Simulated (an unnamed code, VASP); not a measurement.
## Cross-check of GeCl2 between VASP and the unnamed code

Wanted: the spread between two codes on one cell, functional and k mesh. The cell is generated by rule, not measured, and may not be a known phase. The cell is taken from a series of runs on this material, whose earlier steps may have relaxed, scaled, displaced or heated it; both programs get it as it stands.

Method: plane waves, with VASP 6.6.1 beside it; r2SCAN, in the unnamed code.

The structure was built from a prototype and need not be the compound's stable phase.

**1. Set-up**

The structure is orthorhombic, space group Pmn2_1 (No. 31). The conventional cell has a = 3.945 Å, b = 6.321 Å, c = 6.321 Å, α = 90.00°, β = 90.00°, γ = 90.00°. Nearest to Ge lie 3 Cl at 2.12 to 2.45 Å. Nearest to Cl lie 2 Ge at 2.45 Å. Cl has 1 Ge at 2.12 Å nearest. Farther neighbours and most contacts between anions are not listed.

As a file:

```cif
data_structure
_symmetry_space_group_name_H-M 'P 1'
_symmetry_Int_Tables_number 1
_cell_length_a 6.3208
_cell_length_b 6.3208
_cell_length_c 3.9452
_cell_angle_alpha 90.000
_cell_angle_beta 90.000
_cell_angle_gamma 90.000
_cell_volume 157.62
loop_
_atom_site_label
_atom_site_type_symbol
_atom_site_fract_x
_atom_site_fract_y
_atom_site_fract_z
_atom_site_occupancy
Ge1 Ge 0.96899 0.97953 0.00000 1
Ge2 Ge 0.46899 0.52047 0.50000 1
Cl3 Cl 0.33041 0.33806 0.00000 1
Cl4 Cl 0.73313 0.74077 0.00000 1
Cl5 Cl 0.83041 0.16194 0.50000 1
Cl6 Cl 0.23313 0.75923 0.50000 1
```

**2. VASP: single point, r2SCAN, pair 1**

A single point takes one fixed geometry, so differences don't come from the geometry; what else differs is listed under the comparison.

Lines of VASP's logs that name or quote its potential files are left out.

File INCAR:

```
SYSTEM = GeCl2
PREC = Accurate
ENCUT = 550
EDIFF = 1E-06
NELM = 120
ISMEAR = 0
SIGMA = 0.02
LREAL = .FALSE.
ALGO = Normal
METAGGA = R2SCAN
LASPH = .TRUE.
NBANDS = 34
LORBIT = 11
LWAVE = .FALSE.
LCHARG = .FALSE.
ISIF = 2
GGA_COMPAT = .FALSE.
EFERMI = MIDGAP
LMIXTAU = .TRUE.
KPAR = 2
```

File POSCAR:

```
GeCl2
1.0
    6.3207850091      0.0000000000      0.0000000000
    0.0000000000      6.3207850091      0.0000000000
    0.0000000000      0.0000000000      3.9452370847
Ge Cl
2 4
Direct
    0.9689859845      0.9795305804      0.0000000000
    0.4689859845      0.5204694196      0.5000000000
    0.3304146851      0.3380605667      0.0000000000
    0.7331268649      0.7407727465      0.0000000000
    0.8304146851      0.1619394333      0.5000000000
    0.2331268649      0.7592272535      0.5000000000
```

File KPOINTS:

```
Automatic mesh
0
Gamma
4 4 8
0 0 0
```

The projector-augmented-wave data sets are Ge_d and Cl (PBE family, release 64).

Started as:

```console
mpirun -np 2 vasp_std
```

Numbers of over 12 decimals in the logs are rounded to 6 here.

Output:

```text
[banner, memory and clock lines left out]
running    2 mpi-ranks, on    1 nodes
 distrk:  each k-point on    1 cores,    2 groups
 distr:  one band on    1 cores,    1 groups

 POSCAR found type information on POSCAR GeCl
 POSCAR found :  2 types and       6 ions
|                                                                             |
|               ----> ADVICE to this user running VASP <----                  |
|                                                                             |
|     You enforced a specific xc type in the INCAR file but a different       |
|     [... a line on the potential file left out ...]
|     I HOPE YOU KNOW WHAT YOU ARE DOING!                                     |
|                                                                             |

 LDA part: xc-table for (None), standard interpolation
 POSCAR, INCAR and KPOINTS ok, starting setup
 FFT: planning ... GRIDC
 FFT: planning ... GRID_SOFT
 FFT: planning ... GRID
 WAVECAR not read
 entering main loop
       N       E                     dE             d eps       ncg     rms          rms(c)
DAV:   1     0.587751393371E+03    0.58775E+03   -0.26781E+04  3786   0.315E+03
DAV:   2     0.482700664740E+02   -0.53948E+03   -0.52516E+03  3388   0.806E+02
DAV:   3    -0.601463086621E+02   -0.10842E+03   -0.10666E+03  3644   0.208E+02
DAV:   4    -0.668075734065E+02   -0.66613E+01   -0.66316E+01  3772   0.632E+01
DAV:   5    -0.669996038243E+02   -0.19203E+00   -0.19176E+00  3926   0.104E+01    0.129E+01
DAV:   6    -0.609265515370E+02    0.60731E+01   -0.24006E+00  4178   0.144E+01    0.888E+00
DAV:   7    -0.526394483295E+02    0.82871E+01   -0.28596E+00  3370   0.976E+00    0.191E+00
DAV:   8    -0.558969300641E+02   -0.32575E+01   -0.16282E+00  3380   0.759E+00    0.149E+00
DAV:   9    -0.562344788840E+02   -0.33755E+00   -0.21853E-01  4084   0.310E+00    0.839E-01
DAV:  10    -0.562053805621E+02    0.29098E-01   -0.44288E-01  3094   0.496E+00    0.773E-01
DAV:  11    -0.561749012391E+02    0.30479E-01   -0.37503E-01  3080   0.459E+00    0.308E-01
DAV:  12    -0.562495073323E+02   -0.74606E-01   -0.32935E-02  3504   0.136E+00    0.192E-01
DAV:  13    -0.562485388696E+02    0.96846E-03   -0.35277E-03  3762   0.465E-01    0.160E-01
DAV:  14    -0.562551553838E+02   -0.66165E-02   -0.39346E-03  3098   0.608E-01    0.748E-02
DAV:  15    -0.562550897661E+02    0.65618E-04   -0.74226E-04  3132   0.217E-01    0.608E-02
DAV:  16    -0.562555785184E+02   -0.48875E-03   -0.17540E-04  3250   0.108E-01    0.441E-02
DAV:  17    -0.562555586494E+02    0.19869E-04   -0.22666E-05  3314   0.374E-02    0.241E-02
DAV:  18    -0.562555746567E+02   -0.16007E-04   -0.30423E-05  2784   0.402E-02    0.165E-02
DAV:  19    -0.562556426376E+02   -0.67981E-04   -0.17441E-05  2720   0.358E-02    0.553E-03
DAV:  20    -0.562556529248E+02   -0.10287E-04   -0.34967E-06  3084   0.163E-02    0.290E-03
DAV:  21    -0.562556532605E+02   -0.33569E-06   -0.44832E-07  1816   0.631E-03
   1 F= -.56255653E+02 E0= -.56255653E+02  d E =0.000000E+00
```

OUTCAR, selected parts (step 2):

```text
ion  position               nearest neighbor table
   1  0.969  0.980  0.000-   4 2.12   5 2.45   5 2.45
   2  0.469  0.520  0.500-   6 2.12   3 2.45   3 2.45
   3  0.330  0.338  0.000-   2 2.45   2 2.45
   4  0.733  0.741  0.000-   1 2.12
   5  0.830  0.162  0.500-   1 2.45   1 2.45
   6  0.233  0.759  0.500-   2 2.12

  LATTYP: Found a simple tetragonal cell.
 ALAT       =     6.3207850091
 C/A-ratio  =     0.6241688460

 Subroutine GETGRP returns: Found  4 space group operations
 (whereof  2 operations were pure point group operations)

The static configuration has the point symmetry C_1h.
 The point group associated with its full space group is C_2v.

 Found     45 irreducible k-points:

   k-points           NKPTS =     45   k-points in BZ     NKDIM =     45   number of bands    NBANDS=     34

   dimension x,y,z NGX =    48 NGY =   48 NGZ =   30
   dimension x,y,z NGXF=    96 NGYF=   96 NGZF=   60

   ENCUT  =  550.0 eV  40.42 Ry    6.36 a.u.  12.09 12.09  7.54*2*pi/ulx,y,z

   NELECT =      56.0000    total number of electrons

 k-points in reciprocal lattice and weights: Automatic mesh
   0.00000000  0.00000000  0.00000000       0.008
   0.25000000  0.00000000  0.00000000       0.016
   0.00000000  0.25000000  0.00000000       0.016
   0.50000000  0.00000000  0.00000000       0.008
   0.00000000  0.50000000  0.00000000       0.008
   0.25000000  0.25000000  0.00000000       0.031
   0.50000000  0.25000000  0.00000000       0.016
  -0.25000000  0.50000000  0.00000000       0.016
   0.50000000  0.50000000  0.00000000       0.008
[...]
-0.25000000  0.50000000  0.50000000       0.016
   0.50000000  0.50000000  0.50000000       0.008

 average (electrostatic) potential at core
       1 -82.2828       2 -82.2828       3 -96.9731       4 -97.2307       5 -96.9731
       6 -97.2307

 E-fermi :   2.8224

 k-point     1 :       0.0000    0.0000    0.0000
  band No.  band energies     occupation
    ...
     24      -1.0234      2.00000
     25      -0.8510      2.00000
     26      -0.6647      2.00000
     27      -0.3108      2.00000
     28       1.5048      2.00000
     29       3.9272      0.00000
     30       4.0564      0.00000
     31       5.1243      0.00000
     32       7.3681      0.00000
     33       7.3997      0.00000
    ...

 k-point     2 :       0.2500    0.0000    0.0000
  band No.  band energies     occupation
    ...
     24      -1.0774      2.00000
     25      -0.8494      2.00000
     26      -0.7437      2.00000
     27      -0.0871      2.00000
     28       1.2437      2.00000
     29       4.1347      0.00000
     30       4.1831      0.00000
     31       5.3960      0.00000
     32       6.9334      0.00000
     33       7.3057      0.00000
    ...

 k-point     3 :       0.0000    0.2500    0.0000
  band No.  band energies     occupation
    ...
     24      -1.2065      2.00000
     25      -1.0430      2.00000
     26      -0.7662      2.00000
     27      -0.0108      2.00000
     28       1.2683      2.00000
     29       3.9587      0.00000
     30       4.2662      0.00000
     31       5.2979      0.00000
     32       7.0850      0.00000
     33       7.1951      0.00000
    ...

  Total        7.4124619      7.9511079      4.5545610      0.0000000      0.0000000      0.0000000
  in kB       75.3456026     80.8207890     46.2958393      0.0000000      0.0000000      0.0000000
  external PRESSURE =      67.4874103 kB  Pullay stress =       0.0000000 kB

  energy-cutoff  :      550.00
  volume of cell :      157.62
      direct lattice vectors                 reciprocal lattice vectors
     6.320785009  0.000000000  0.000000000     0.158208197  0.000000000  0.000000000
     0.000000000  6.320785009  0.000000000     0.000000000  0.158208197  0.000000000
     0.000000000  0.000000000  3.945237085     0.000000000  0.000000000  0.253470192

 POSITION                                       TOTAL-FORCE (eV/Angst)
 -----------------------------------------------------------------------------------
      6.12475      6.19140      0.00000         1.729618      1.142998      0.000000
      2.96436      3.28978      1.97262         1.729618     -1.142998      0.000000
      2.08848      2.13681      0.00000        -0.477549     -0.564875      0.000000
      4.63394      4.68227      0.00000        -1.252069     -1.313760      0.000000
      5.24887      1.02358      1.97262        -0.477549      0.564875      0.000000
      1.47354      4.79891      1.97262        -1.252069      1.313760      0.000000
 -----------------------------------------------------------------------------------
    total drift:                                0.014494     -0.000000      0.000003

  FREE ENERGIE OF THE ION-ELECTRON SYSTEM (eV)
  ---------------------------------------------------
  free  energy   TOTEN  =       -56.2556532605 eV

  energy  without entropy=      -56.2556532605  energy(sigma->0) =      -56.25565326

 total charge
# of ion       s       p       d       tot
------------------------------------------
    1        1.368   0.736  10.076  12.180
    2        1.368   0.736  10.076  12.180
    3        1.618   3.540   0.000   5.157
    4        1.617   3.585   0.000   5.202
    5        1.618   3.540   0.000   5.157
    6        1.617   3.585   0.000   5.202
--------------------------------------------------
tot          9.206  15.721  20.152  45.078

[... 3 further parts left out ...]
```

The run ends at a pressure of 6.75 GPa, with forces up to 2.1 eV/Å.

**3. The unnamed code: single point, r2SCAN, pair 1**

The unnamed code runs on its default PAW (the set named soft_2) files.

The same cell, functional, mesh and smearing now go to the unnamed code, which takes its cutoff from its data sets.

File input.yaml:

```yaml
crystal:
  lattice:
    - [6.3207850091, 0.0, 0.0]
    - [0.0, 6.3207850091, 0.0]
    - [0.0, 0.0, 3.9452370847]
  atoms:
    - { symbol: Ge, position: [-0.0310140155, -0.0204694196, 0.0] }
    - { symbol: Ge, position: [0.4689859845, 0.5204694196, 0.5] }
    - { symbol: Cl, position: [0.3304146851, 0.3380605667, 0.0] }
    - { symbol: Cl, position: [0.7331268649, 0.7407727465, 0.0] }
    - { symbol: Cl, position: [0.8304146851, 0.1619394333, 0.5] }
    - { symbol: Cl, position: [0.2331268649, 0.7592272535, 0.5] }
kpoints:
  mp_grid: { grid: [4, 4, 8] }
hamiltonian:
  xc: r2scan
scf:
  occupations: { method: gaussian, width: 0.02 }
output:
  forces: true
  stress: true
  eigenvalues: true
```

Started as:

```console
dft run input.yaml --threads 8 --pin off --max-ram 14336MiB --backend cpu --events-out ev --progress --plain --runs-dir out
```

Output:

```text
Engine: dft, aarch64-unknown-linux-gnu
Pseudopotentials: kind: paw
Pseudopotential: Ge, paw, valence charge 14, recommended cutoff 500 eV (meta_gga), Ge.paw
Pseudopotential: Cl, paw, valence charge 7, recommended cutoff 500 eV (meta_gga), Cl.paw
Functional definition: r2SCAN
  parameter k0 = 0.174
  parameter k1 = 0.065
  parameter a1 = 4.9479
  exchange = r2scan_x(k0 = k0, k1 = k1, a1 = a1)
  correlation = r2scan_c
Crystal: 6 atoms, lattice volume = 157.621 Å³
Basis set: ecut = 500 eV, 4059 PW (Γ), exchange–correlation on 192×192×120 points (64 copies of the dense FFT grid, shifted against one another)
Bands: 34, of which v1, the nominal top of the filled ones, is band 28 counted from 1 (27 counted from 0)
Symmetry: 4 space group operations
Space group: Pmn21 (ITA 31), of the structure as read, at distance tolerance 5.4e-5 Å
k-points: 45 of 128 (time reversal used)
Non-local potential: Ge, projectors of the file, l = 0: 2, l = 1: 2, l = 2: 3, l = 3: 1
Non-local potential: Cl, projectors of the file, l = 0: 2, l = 1: 2, l = 2: 2
PAW form: soft (Blöchl's): semilocal exchange-correlation on the pseudo side does not see the compensation charge
PAW frozen core: Ge, regenerated for the run's functional (the file was generated under x = pbe(κ = 0.804, μ = 0.219515), c = pbe(β = 0.066725))
PAW frozen core: Cl, regenerated for the run's functional (the file was generated under x = pbe(κ = 0.804, μ = 0.219515), c = pbe(β = 0.066725))
PAW one-centre angular grid: Ge, 590 points (default); XC on 160 Gauss nodes
PAW one-centre angular grid: Cl, 302 points (default); XC on 160 Gauss nodes
Initial density: superposition of atomic densities (neutral atoms: chi_scale 0, normalization atom), corrected by the library's trained network
Initial wavefunctions: pseudopotential atomic-orbital guess
Functional: x = r2scan, c = r2scan; τ floored in thin density (d = 2e-4 eV/Å³)
SCF iter   1: F=—  HF=-12944.252301 eV  |F-HF|=—  |Δ(HF+E_count)|=         —  Δρ=5.62e-3  dr2=3.56e-2  dr2_τ=2.50e-2  ethr=1.77e-3  ⟨swp⟩=6.8  Hψ=6800  notcnv=0
preconditioner: auto → Resta (q_TF=auto, 2.296 Å⁻¹)  ε∞=3.4  [insulator: Δε(μ)=2.183 eV  Ē_g=11.352 eV  σ=0.020 eV  W_gap=1.00  n_scr=38 (ndim 8)  ℏωp=17.7 eV  f_vac=0.136  D(μ)=0.00/eV (n_scr^D=0)  ε∞_Penn≈3.4]
SCF iter   2: F=—  HF=-12944.287925 eV  |F-HF|=—  |Δ(HF+E_count)|=   3.56e-2  Δρ=2.62e-3  dr2=8.54e-3  dr2_τ=2.35e-4  ethr=6.35e-5  ⟨swp⟩=2.8  Hψ=3429  notcnv=0  defer=84
SCF iter   3: F=—  HF=-12944.287056 eV  |F-HF|=—  |Δ(HF+E_count)|=   8.69e-4  Δρ=1.05e-3  dr2=1.19e-3  dr2_τ=2.82e-5  ethr=1.53e-5  ⟨swp⟩=2.4  Hψ=2524  notcnv=0  defer=39
automatic band count: iteration 3 solves 33 bands in place of 34: the levels show a gap, and the empty bands left out lie too high to hold charge; the band table lists the bands solved (type scf.n_extra_bands for more)
SCF iter   4: F=—  HF=-12944.287242 eV  |F-HF|=—  |Δ(HF+E_count)|=   1.86e-4  Δρ=1.84e-4  dr2=4.11e-5  dr2_τ=3.79e-6  ethr=2.13e-6  ⟨swp⟩=2.0  Hψ=2706  notcnv=0  defer=39
SCF iter   5: F=—  HF=-12944.287343 eV  |F-HF|=—  |Δ(HF+E_count)|=   1.00e-4  Δρ=5.44e-5  dr2=4.77e-6  dr2_τ=3.15e-7  ethr=7.34e-8  ⟨swp⟩=2.0  Hψ=2706  notcnv=0  defer=39
SCF iter   6: F=—  HF=-12944.287347 eV  |F-HF|=—  |Δ(HF+E_count)|=   4.32e-6  Δρ=1.42e-5  dr2=3.14e-7  dr2_τ=3.35e-8  ethr=8.52e-9  ⟨swp⟩=2.0  Hψ=2159  notcnv=0  defer=39
SCF iter   7: F=-12944.287347 eV  HF=-12944.287347 eV  |F-HF|=1.20e-8  |Δ(HF+E_count)|=   2.53e-7  Δρ=3.15e-6  dr2=1.83e-8  dr2_τ=1.39e-9  ethr=1.79e-10  ⟨swp⟩=9.9  Hψ=6586  notcnv=0
SCF 1 converged in 7 iterations: F = -12944.287347 eV  dr2 = 1.83e-8
  greatest PAW one-centre occupation: 0.998 electrons in one spin orbital (limit 2), on the Ge atom at site 0 (counted from 0), in its partial waves of l = 2
SCF converged after 7 iterations
Free energy (F): -12944.287347 eV
Harris-Foulkes:  -12944.287347 eV  (|F-HF|=1.20e-8)
Internal energy: -12944.287347 eV  (E = F + TS)
E sigma→0 (E₀):  -12944.287347 eV
Fermi energy:    4.620406 eV
--- Per-component energies (eV) ---
  E_band       = -546.168424
  E_kinetic    = 865.572918
  E_local      = -6921.422684  (includes V_loc(G=0)·N_el)
  E_nonlocal   = 943.375116
  E_hartree    = 2905.877833
  E_xc         = -554.792394
  E_vxc        = -675.005856  (∫ρ·V_xc dr)
  E_paw        = -6720.631438  (= ΣΔE_a)
  E_vpaw       = -606.690610  (= ΣTr[D̂ρ^β])
  E_aug_tail   = 0.000178  (compensation charges beyond the density's cutoff)
  E_vtau       = 36.247871  (kinetic-family band-sum trace: ∫τ·v_τ [+ j·A + Jᵃ·Aᵃ] dr)
  E_ewald      = -3459.549718
  E_core_change = -2.717159  (= ΣΔE_core)
  E_smearing   = -0.000000  (= −TS)
  E_closure    = 0.000000  (closes the sum)
  Σ components = -12944.287347   (vs F -12944.287347, Δ=0.00e0)
--- Forces (eV/Å), atoms counted from 1 ---
  atom   1  Ge     1.72140597     1.12824882     0.00000000
  atom   2  Ge     1.72140597    -1.12824882     0.00000000
  atom   3  Cl    -0.47903618    -0.57166972     0.00000000
  atom   4  Cl    -1.24233372    -1.30686091     0.00000000
  atom   5  Cl    -0.47903618     0.57166972     0.00000000
  atom   6  Cl    -1.24233372     1.30686091     0.00000000
  max |Σ_I F_I| component: 7.21e-5 eV/Å
--- Stress (GPa, compression-positive) ---
        7.581124       0.000000       0.000000
        0.000000       8.150361       0.000000
        0.000000       0.000000       4.743652
  P = ⅓ Tr σ = 6.8250 GPa (68.250 kbar)
--- Band table (eV; the first three rows and the last of 45) ---
  k-point 0: bands = [... 24 lower, 0.9593, 1.1450, 1.4939, 3.3026, 5.7264, 5.8564, 6.9049, 9.1560, ... 1 higher]
  k-point 1: bands = [... 24 lower, 0.9646, 1.2086, 1.7559, 3.4593, 5.9693, 6.2457, 7.0433, 8.9355, ... 1 higher]
  k-point 2: bands = [... 24 lower, 0.8812, 1.1424, 2.1296, 3.5143, 6.6169, 7.2395, 7.5481, 8.6615, ... 1 higher]
  k-point 44: bands = [... 24 lower, 0.9520, 0.9520, 2.1902, 2.1902, 7.9235, 7.9235, 8.3475, 8.3475, ... 1 higher]
```

Wall time 9.2 s (8 threads of Arm Neoverse N1, shared host); peak memory 0.89 GiB.

The run ends at a pressure of 6.83 GPa, with forces up to 2.1 eV/Å.

**4. Side by side**

Known differences besides the potentials themselves: VASP keeps PBE cores, the unnamed code makes them for the functional; the cutoff is 500 eV in the unnamed code and 550 eV in VASP. Total energies have different zeros and are not compared.

Both answers:

| quantity | unnamed code | VASP | difference |
| --- | --- | --- | --- |
| pressure (GPa) | 6.83 | 6.75 | +0.08 |
| gap on the k mesh (eV) | 2.212 | 2.210 | +0.003 |

Forces (eV/Å; atoms numbered as in POSCAR):

| atom | unnamed code x, y, z | VASP x, y, z |
| --- | --- | --- |
| Ge1 | 1.721, 1.128, 0.000 | 1.730, 1.143, 0.000 |
| Ge2 | 1.721, -1.128, 0.000 | 1.730, -1.143, 0.000 |
| Cl3 | -0.479, -0.572, 0.000 | -0.478, -0.565, 0.000 |
| Cl4 | -1.242, -1.307, 0.000 | -1.252, -1.314, 0.000 |
| Cl5 | -0.479, 0.572, 0.000 | -0.478, 0.565, 0.000 |
| Cl6 | -1.242, 1.307, 0.000 | -1.252, 1.314, 0.000 |

The forces differ by 7.3 meV/Å r.m.s., which is 0.8 % of the r.m.s. force of 0.951 eV/Å (both taken over all components). A gap on the mesh is an upper bound, since the band edges may lie between its points.

(Continued in part 2 of 2.)

[Lines on the potential files, build, host, timing and source positions are cut from VASP's logs without a mark.]

[Logs are printed without paths, hosts, clocks, repeated set-up lines and the standing remarks that a program may print on its own settings, such as how far it seeks lower states.]

[Hosts, paths, dates, database ids (printed as entryN), source tags and the programs' standing remarks are cut or masked in the printed files.]

[VASP runs that did not converge can be left out without a line of their own.]
